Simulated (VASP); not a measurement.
A convergence study with VASP on TiC (rock salt): one setting is varied, all else stays as given below, so the limit is that of these other settings. The cell's lengths are 1 % over those of the tabulated start and one atom is moved, so it is off equilibrium.

```
TiC
1.0
    0.00000     2.18665     2.18665
    2.18665     0.00000     2.18665
    2.18665     2.18665     0.00000
Ti C
1 1
Direct
  0.00000   0.00000   0.00000
  0.48614   0.51386   0.51386
```

Level of theory: PBE GGA, VASP's PBE PAW potentials (set 64) (plane waves; VASP). The tightest run used: 1000 eV cut-off, 16×16×16 Γ-centred mesh, first-order Methfessel-Paxton smearing of 0.10 eV, potentials Ti_sv C.

```csv
setting,E (eV/atom),pressure (GPa),largest force (eV/Å),plane waves
ENCUT = 250,-9.3300,-27.52,0.421,200
ENCUT = 300,-9.3437,-13.77,0.477,262
ENCUT = 350,-9.3369,-9.71,0.476,331
ENCUT = 400,-9.3405,-7.53,0.488,392
```

These are the cheaper rows. Estimate the results at ENCUT = 1000, and how far the last row shown lies from them.

```tsv
quantity	tightest run	last row shown is off by
E (eV/atom)	-9.3437	0.0032
pressure (GPa)	-5.94	-1.59
largest force (eV/Å)	0.487	0.001
```

Left out are rungs that failed or repeat a setting and relaxations that didn't move; long series are thinned to 24 rows.

The compound is TiC in the rock salt structure. The cell was not relaxed at this level, it is distorted from the ideal structure.
